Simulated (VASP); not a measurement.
# Si23HO47 (a cell with a defect) in VASP: single point with PBEsol

Aim: the single point of Si23HO47 (a cell with a defect) with PBEsol.

All numbers are computed with VASP 6.6.1; they aren't measurements. Logs are shortened: lines on timing, memory, paths and dates and some standing lists are left out, and cuts for length are marked.

### Step 1. The cell of the first run

The cell holds a defect, 71 atoms: a = 9.902 Å, b = 9.902 Å, c = 10.886 Å, α = 90.00°, β = 90.00°, γ = 120.00°.

### Step 2. Single point, PBEsol, collinear spin

INCAR reads:

```
SYSTEM = Si23HO47
ALGO     = Normal         ! electronic algorithm
EDIFF    = 1E-6           ! SCF threshold, eV
ENCUT    = 520            ! plane-wave cutoff, eV
GGA      = PS             ! functional
GGA_COMPAT= .False.      
ISIF     = 2              ! what is computed and relaxed
ISMEAR   = -1             ! smearing method
ISPIN    = 2              ! spin polarisation
ISYM     = 0            
LASPH    = .True.         ! aspherical terms in the spheres
LCHARG   = .False.        ! write CHGCAR
LORBIT   = 11             ! projections on sites
LREAL    = Auto         
LWAVE    = .False.        ! write WAVECAR
MAGMOM   = 0 0 0 0 0 0 0 0 0 0 0 0 0 0 0 0 0.4 0 0 0 0 0 0 0 0 0 0 0 0 0 0 0.4 0 0 0 0 0 0 0 0 0 0 0 0 0 0 0 0 0 0 0.4 0 0 0 0 0 0 0 0.4 0 0 0 0 0 0 0 0 0 0 0 0.4 ! initial moments
NBANDS   = 232            ! bands
NCORE    = 4            
NELECT   = 374.0        
NELM     = 200            ! most SCF steps
NUPDOWN  = 2.0            ! fixed moment
PREC     = Accurate       ! precision mode
SIGMA    = 0.05           ! smearing width, eV
```

KPOINTS reads:

```
Automatic mesh
0
Gamma
  1 1 1
  0.25 0.25 0.25
```

POSCAR reads:

```
Si23HO47
1.0
    9.9016390000      0.0000000000      0.0000000000
   -4.9508190000      8.5750710000      0.0000000000
    0.0000000000      0.0000000000     10.8858800000
Si O H
23 47 1
Direct
    0.2503470000      0.0227650000      0.1571960000
    0.2247130000      0.9986140000      0.6716690000
    0.2316150000      0.5041420000      0.1666440000
    0.2416160000      0.5049900000      0.6677250000
    0.7312170000      0.9776080000      0.1692740000
    0.7256730000      0.0004470000      0.6540830000
    0.7570810000      0.4924640000      0.1776180000
    0.7285040000      0.5002390000      0.6669390000
    0.9992880000      0.2379410000      0.3294840000
    0.9948480000      0.2424700000      0.8251300000
    0.0230290000      0.7593440000      0.3362500000
    0.9939430000      0.7239550000      0.8353610000
    0.4914370000      0.2380900000      0.8336410000
    0.4930290000      0.7296460000      0.3381000000
    0.5016910000      0.7376770000      0.8350350000
    0.2564180000      0.2724870000      0.9939470000
    0.2592540000      0.2618450000      0.5015170000
    0.2623690000      0.7645190000      0.9973210000
    0.2690680000      0.7703330000      0.5070790000
    0.7541480000      0.2399240000      0.9971130000
    0.7705870000      0.2761840000      0.4939970000
    0.7504280000      0.7294150000      0.0126430000
    0.7602570000      0.7620040000      0.4978090000
    0.1969860000      0.1402990000      0.1015160000
    0.1927940000      0.1289760000      0.6091050000
    0.2095800000      0.6441640000      0.1118650000
    0.2142400000      0.6415960000      0.6145530000
    0.7003640000      0.0810970000      0.0716460000
    0.6848810000      0.1220150000      0.5784760000
    0.6752370000      0.5741550000      0.1045080000
    0.7050810000      0.6377540000      0.6102510000
    0.4269140000      0.1193780000      0.2169780000
    0.3573840000      0.0746620000      0.7773970000
    0.3576160000      0.5685480000      0.2781190000
    0.3725270000      0.5729170000      0.7755160000
    0.8556800000      0.0791740000      0.2756150000
    0.8582780000      0.0892080000      0.7575920000
    0.9145920000      0.6179350000      0.2428590000
    0.8643680000      0.5645640000      0.7694970000
    0.4197850000      0.3017280000      0.9371960000
    0.4302600000      0.7963730000      0.4470420000
    0.4257180000      0.7976780000      0.9385890000
    0.9325180000      0.3035390000      0.4391500000
    0.9211320000      0.3001220000      0.9319990000
    0.9207030000      0.7868910000      0.4379350000
    0.9115500000      0.7568280000      0.9518590000
    0.1296140000      0.2082190000      0.3919890000
    0.1232480000      0.2079920000      0.8878170000
    0.1369070000      0.7076800000      0.4003320000
    0.1308170000      0.6972110000      0.8904460000
    0.6889180000      0.2733850000      0.3428700000
    0.6247720000      0.2112700000      0.8948950000
    0.6264410000      0.6960920000      0.3922020000
    0.6306750000      0.7083760000      0.9035890000
    0.0676320000      0.3672700000      0.2215470000
    0.0744980000      0.3762570000      0.7220660000
    0.1189940000      0.9159520000      0.2558820000
    0.0644000000      0.8648980000      0.7354070000
    0.6612230000      0.3912450000      0.3183680000
    0.5658580000      0.3655530000      0.7233810000
    0.5645640000      0.8613070000      0.2316260000
    0.5734930000      0.8668970000      0.7250350000
    0.2874320000      0.4348030000      0.0548970000
    0.2944660000      0.4281410000      0.5594070000
    0.2790520000      0.9276770000      0.0483120000
    0.2885170000      0.9296630000      0.5648330000
    0.7777060000      0.3729950000      0.0952490000
    0.7813970000      0.4268960000      0.5547430000
    0.7975750000      0.8794440000      0.0980040000
    0.7881280000      0.9267020000      0.5511900000
    0.4039250000      0.2790430000      0.4460570000
```

Potentials or basis: VASP PAW PBE potentials, release 64 (Si, O, H).

Run with:

```sh
$ cat potpaw_PBE.64/Si/POTCAR potpaw_PBE.64/O/POTCAR potpaw_PBE.64/H/POTCAR > POTCAR
$ mpirun -np 4 vasp_std > vasp.out
```

OUTCAR:

```text
SYSTEM = Si23HO47
   EDIFF = 1E-6
   ENCUT = 520
   GGA = PS
   ISIF = 2
   ISMEAR = -1
   ISPIN = 2
   ISYM = 0
   LASPH = .True.
   LORBIT = 11
   LREAL = Auto
   NELECT = 374.0
   NELM = 200
   NUPDOWN = 2.0
   PREC = Accurate

 ion  position               nearest neighbor table
   1  0.250  0.023  0.157-  57 1.61  24 1.62  65 1.62  32 1.65  16 3.02  11 3.13  18 3.14
   2  0.225  0.999  0.672-  33 1.62  25 1.62  66 1.63  58 1.63  13 3.07  17 3.07  19 3.08  12 3.09

   3  0.232  0.504  0.167-  26 1.62  55 1.62  63 1.62  34 1.62   9 3.05  18 3.06  14 3.06  16 3.07

   4  0.242  0.505  0.668-  56 1.61  27 1.61  35 1.62  64 1.63  10 3.05  19 3.05  15 3.05  17 3.09

   5  0.731  0.978  0.169-  28 1.61  61 1.62  69 1.62  36 1.62  14 3.03  22 3.07  20 3.12   9 3.14

   6  0.726  0.000  0.654-  37 1.62  70 1.62  62 1.62  29 1.67  23 3.06  21 3.08  15 3.13
   7  0.757  0.492  0.178-  67 1.58  38 1.59  30 1.61  59 1.82  22 2.98
   8  0.729  0.500  0.667-  60 1.61  31 1.61  39 1.61  68 1.64  12 3.06  23 3.06  13 3.07  21 3.09

   9  0.999  0.238  0.329-  47 1.61  36 1.61  55 1.62  43 1.65   3 3.05  21 3.06  17 3.10   5 3.14

  10  0.995  0.242  0.825-  56 1.61  37 1.62  44 1.62  48 1.62  20 3.02   4 3.05  16 3.07
  11  0.023  0.759  0.336-  49 1.61  57 1.61  45 1.61  38 1.63  19 3.02   1 3.13
  12  0.994  0.724  0.835-  50 1.62  39 1.62  58 1.63  46 1.63  18 3.04   8 3.06   2 3.09  22 3.11

  13  0.491  0.238  0.834-  33 1.61  52 1.62  40 1.62  60 1.63  16 3.06   2 3.07   8 3.07  20 3.14

  14  0.493  0.730  0.338-  61 1.62  34 1.62  41 1.62  53 1.63   5 3.03  23 3.05  19 3.06   3 3.06
[... 9 lines left out ...]
  20  0.754  0.240  0.997-  28 1.61  52 1.61  44 1.61  67 1.62  10 3.02   5 3.12  13 3.14
  21  0.771  0.276  0.494-  68 1.59  43 1.60  29 1.61  51 1.83   9 3.06   6 3.08   8 3.09
  22  0.750  0.729  0.013-  69 1.61  54 1.62  46 1.62  30 1.67   7 2.98   5 3.07  12 3.11
  23  0.760  0.762  0.498-  45 1.62  70 1.62  31 1.62  53 1.62  14 3.05   8 3.06   6 3.06
  24  0.197  0.140  0.102-   1 1.62  16 1.63
  25  0.193  0.129  0.609-   2 1.62  17 1.63
  26  0.210  0.644  0.112-  18 1.62   3 1.62
  27  0.214  0.642  0.615-  19 1.61   4 1.61
  28  0.700  0.081  0.072-  20 1.61   5 1.61
  29  0.685  0.122  0.578-  21 1.61   6 1.67
  30  0.675  0.574  0.105-   7 1.61  22 1.67
  31  0.705  0.638  0.610-   8 1.61  23 1.62
  32  0.427  0.119  0.217-   1 1.65
  33  0.357  0.075  0.777-  13 1.61   2 1.62
  34  0.358  0.569  0.278-  14 1.62   3 1.62
  35  0.373  0.573  0.776-  15 1.62   4 1.62
  36  0.856  0.079  0.276-   9 1.61   5 1.62
  37  0.858  0.089  0.758-   6 1.62  10 1.62
  38  0.915  0.618  0.243-   7 1.59  11 1.63
[... 30 lines left out ...]
  69  0.798  0.879  0.098-  22 1.61   5 1.62
  70  0.788  0.927  0.551-   6 1.62  23 1.62
  71  0.404  0.279  0.446-  17 1.48

IMPORTANT INFORMATION: All symmetrisations will be switched off!
NOSYMM: (Re-)initialisation of all symmetry stuff for point group C_1.

----------------------------------------------------------------------------------------

                                     Primitive cell

  volume of cell :     924.2902

  direct lattice vectors                    reciprocal lattice vectors
     9.901639000  0.000000000  0.000000000     0.100993381  0.058308549  0.000000000
    -4.950819000  8.575071000  0.000000000     0.000000000  0.116617110  0.000000000
     0.000000000  0.000000000 10.885880000     0.000000000  0.000000000  0.091862119

  length of vectors
     9.901639000  9.901638825 10.885880000     0.116617108  0.116617110  0.091862119

  position of ions in fractional coordinates (direct lattice)
     0.250347000  0.022765000  0.157196000
     0.224713000  0.998614000  0.671669000
     0.231615000  0.504142000  0.166644000
     0.241616000  0.504990000  0.667725000
     0.731217000  0.977608000  0.169274000
     0.725673000  0.000447000  0.654083000
[... 63 lines left out ...]
     0.788128000  0.926702000  0.551190000
     0.403925000  0.279043000  0.446057000
[... 140 lines left out ...]
   EMIN   =  10.00;   EMAX   =-10.00  energy-range for DOS
   EFERMI =   0.00;   METHOD = LEGACY
   ISMEAR =    -1;   SIGMA  =   0.05  broadening in eV -4-tet -1-fermi 0-gaus
   EFERMI_NEDOS =   21; number of points for ismear=-14 and -15
   IALGO  =     38    algorithm
   IMIX   =      4    mixing-type and parameters
     AMIX     =   0.40;   BMIX     =  1.00
     AMIX_MAG =   1.60;   BMIX_MAG =  1.00
  volume/ion in A,a.u.               =      13.02        87.85
  Fermi-wavevector in a.u.,A,eV,Ry     =   1.210866  2.288204 19.948798  1.466195
  Thomas-Fermi vector in A             =   2.346399
   LORBIT       =     11    0 simple, 1 ext, 2 COOP (PROOUT), +10 PAW based schemes
   GGA     = PS    functional components
   LHFCALC =     F    Hartree Fock is set to
   AEXX    =    0.0000 exact exchange contribution
   IVDW    =     0    specifies the selected vdW correction
   LEPSILON=     F    determine dielectric tensor
   LRPA    =     F    only Hartree local field effects (RPA)
 spin polarized calculation
  energy-cutoff  :      520.00
  volume of cell :      924.29
 maximum number of plane-waves:     24895
 NGX is ok and might be reduce to    80
   NGX = 37   NGY = 37   NGZ = 41

 number of electron     373.9999992 magnetization       2.0000000

 Free energy of the ion-electron system (eV)
  ---------------------------------------------------
  ext. energy  EPLUGINS =         0.00000000
  ---------------------------------------------------
  free energy    TOTEN  =      -570.34174077 eV

  energy without entropy =     -570.33436418  energy(sigma->0) =     -570.33805248

 E-fermi :   1.0336     XC(G=0):  -9.1703

 val. band max:        0.8386379205   @ k =   0.2500   0.2500   0.2500
 cond. band min:       1.2345862171   @ k =  -0.2500  -0.2500   0.2500
 fundamental gap:      0.3959482966
 Fermi energy:         1.9294785781

 spin component 1

 k-point     1 :       0.2500    0.2500    0.2500
  band No.  band energies     occupation
      1     -22.9080      1.00000
      2     -18.5263      1.00000
      3     -18.4587      1.00000
      4     -18.3382      1.00000
      5     -18.2968      1.00000
      6     -18.2048      1.00000
[... 1201 lines left out ...]
    198       8.9412      0.00000
    199       9.0609      0.00000
 Fermi energy:         1.0336232110

 spin component 2

 k-point     1 :       0.2500    0.2500    0.2500
  band No.  band energies     occupation
      1     -22.4104      1.00000
      2     -18.5064      1.00000
      3     -18.4301      1.00000
      4     -18.3148      1.00000
      5     -18.2810      1.00000
      6     -18.1878      1.00000
[... 1201 lines left out ...]
    198       8.9528      0.00000
    199       9.0867      0.00000
 [bands above 199 left out]

------------------------ aborting loop because EDIFF is reached ----------------------------------------

  FORCE on cell =-STRESS in cart. coord.  units (eV):
  Direction    XX          YY          ZZ          XY          YZ          ZX
  --------------------------------------------------------------------------------------
  -------------------------------------------------------------------------------------
  Total       -2.1182881     -3.0053207     -8.8236724      1.1792921      3.3072464     -2.5047294
  in kB       -3.6718695     -5.2094642    -15.2950746      2.0442011      5.7328263     -4.3417323
  external PRESSURE =      -8.0588028 kB  Pullay stress =       0.0000000 kB

 VOLUME and BASIS-vectors are now :
 -----------------------------------------------------------------------------
  energy-cutoff  :      520.00
  volume of cell :      924.29
      direct lattice vectors                 reciprocal lattice vectors
     9.901639000  0.000000000  0.000000000     0.100993381  0.058308549  0.000000000
    -4.950819000  8.575071000  0.000000000     0.000000000  0.116617110  0.000000000
     0.000000000  0.000000000 10.885880000     0.000000000  0.000000000  0.091862119

 POSITION                                       TOTAL-FORCE (eV/Angst)
 -----------------------------------------------------------------------------------
      2.36614      0.19521      1.71122        -0.043934     -0.015284     -0.052710
     -2.71893      8.56319      7.31171        -0.028248      0.004201     -0.009959
     -0.20255      4.32305      1.81407        -0.028699     -0.005220      0.015785
     -0.10772      4.33033      7.26877        -0.001191     -0.014188     -0.020537
      2.40029      8.38306      1.84270         0.002306      0.023641      0.013675
      7.18314      0.00383      7.12027        -0.039700      0.014899     -0.016442
[... 63 lines left out ...]
      3.21583      7.94654      6.00019         0.008931      0.008120     -0.025208
      2.61803      2.39281      4.85572        -0.007796      0.001474      0.008365
 -----------------------------------------------------------------------------------
    total drift:                                0.001728      0.003177      0.019356

  FREE ENERGIE OF THE ION-ELECTRON SYSTEM (eV)
  ---------------------------------------------------
  free  energy   TOTEN  =      -570.3417407743 eV

  energy  without entropy=     -570.3343641776  energy(sigma->0) =     -570.33805248

 total charge

# of ion       s       p       d       tot
------------------------------------------
    1        0.657   1.007   0.000   1.663
    2        0.643   0.987   0.000   1.630
    3        0.646   0.994   0.000   1.641
    4        0.649   1.003   0.000   1.652
    5        0.646   1.004   0.000   1.650
    6        0.637   0.973   0.000   1.610
[... 63 lines left out ...]
   70        1.545   3.676   0.000   5.222
   71        0.573   0.013   0.000   0.587
--------------------------------------------------
tot         88.211 194.449   0.000 282.660

 magnetization (x)

# of ion       s       p       d       tot
------------------------------------------
    1       -0.005  -0.010   0.000  -0.015
    2       -0.000  -0.000   0.000  -0.000
    3       -0.000  -0.000   0.000  -0.000
    4        0.000   0.000   0.000   0.000
    5       -0.000  -0.000   0.000  -0.000
    6       -0.000  -0.000   0.000  -0.000
[... 63 lines left out ...]
   70       -0.000   0.000   0.000   0.000
   71        0.006   0.000   0.000   0.007
--------------------------------------------------
tot          0.022   1.614   0.000   1.636
```

Run time: 30 min. Hardware: 4 MPI ranks of AMD EPYC 7R13 (Zen 3), shared host; peak memory 0.72 GiB.

What came out:

* Free energy: -570.3417 eV
* Largest force: 0.438 eV/Å
* Net moment: 2.00 μB per cell
* Site moments: Si -0.01, -0.00, +0.00 (each value once); O +0.03, +0.00, +0.70, +0.04, +0.06, +0.01, +0.02, +0.32, +0.10, -0.00 (each value once); H +0.01 μB
* Valence electrons inside the program's atomic spheres: Si 1.66, 1.63, 1.64, 1.65, 1.61, 1.62 (each value once); O 5.21, 5.22, 5.23, 5.24, 5.18, 4.87, 5.20, 4.92, 5.19, 5.25 (each value once); H 0.59

Forces on the atoms (eV/Å):
```
Si  -0.044 -0.015 -0.053
Si  -0.028  0.004 -0.010
Si  -0.029 -0.005  0.016
Si  -0.001 -0.014 -0.021
Si   0.002  0.024  0.014
Si  -0.040  0.015 -0.016
Si  -0.028 -0.070  0.069
Si  -0.004 -0.018 -0.029
Si  -0.023 -0.017  0.032
Si  -0.012 -0.034 -0.015
Si  -0.021 -0.037  0.014
Si   0.003 -0.010 -0.006
Si   0.027 -0.005 -0.011
Si   0.006 -0.023  0.006
Si   0.036  0.003 -0.001
Si   0.005  0.045 -0.027
Si   0.090  0.003 -0.069
Si  -0.002  0.019 -0.009
Si   0.022  0.014  0.020
Si  -0.018  0.009  0.020
Si  -0.026  0.010 -0.090
Si  -0.001 -0.025  0.003
Si   0.011  0.007  0.001
O   -0.014 -0.008  0.031
O   -0.028  0.001  0.017
O   -0.025  0.018  0.008
O   -0.023  0.020  0.005
O    0.009 -0.003 -0.003
O   -0.009 -0.041  0.035
O   -0.051  0.023 -0.021
O   -0.019  0.017  0.001
O    0.057  0.077  0.052
O    0.015 -0.018  0.012
O    0.012 -0.023  0.011
O    0.014 -0.020  0.011
O   -0.003 -0.020 -0.004
O    0.008  0.010  0.012
O    0.009  0.064  0.031
O    0.014 -0.012  0.023
O    0.008  0.004  0.018
O    0.014  0.017  0.016
O    0.007  0.009  0.017
O    0.045  0.002  0.001
O    0.023  0.022 -0.001
O    0.015  0.007  0.003
O    0.030  0.006  0.009
O    0.032 -0.017 -0.009
O    0.018 -0.023  0.003
O    0.011 -0.014 -0.017
O    0.024 -0.006 -0.004
O    0.261 -0.325  0.136
O   -0.003  0.003 -0.006
O    0.013 -0.016 -0.010
O    0.002 -0.004 -0.013
O   -0.012  0.010 -0.028
O   -0.018  0.002 -0.003
O    0.031 -0.015 -0.009
O   -0.019 -0.006  0.000
O   -0.255  0.301 -0.125
O   -0.027 -0.011  0.001
O   -0.035 -0.004 -0.016
O   -0.021 -0.007  0.003
O    0.009  0.014 -0.018
O   -0.001  0.024  0.007
O   -0.015  0.002  0.011
O   -0.002  0.017 -0.013
O    0.002 -0.024 -0.035
O   -0.032  0.050  0.029
O    0.001  0.007  0.011
O    0.009  0.008 -0.025
H   -0.008  0.001  0.008
```

Caveat: the k points lie up to 0.73 Å⁻¹ apart; the cell carries a net charge on a neutralising background, which shifts energy and pressure; the cell is charged against a uniform background, so pressure and absolute levels hang on convention; the PAW data sets were made with another functional, which shifts forces and pressure a little; the total moment is fixed, so each spin has its own Fermi level.
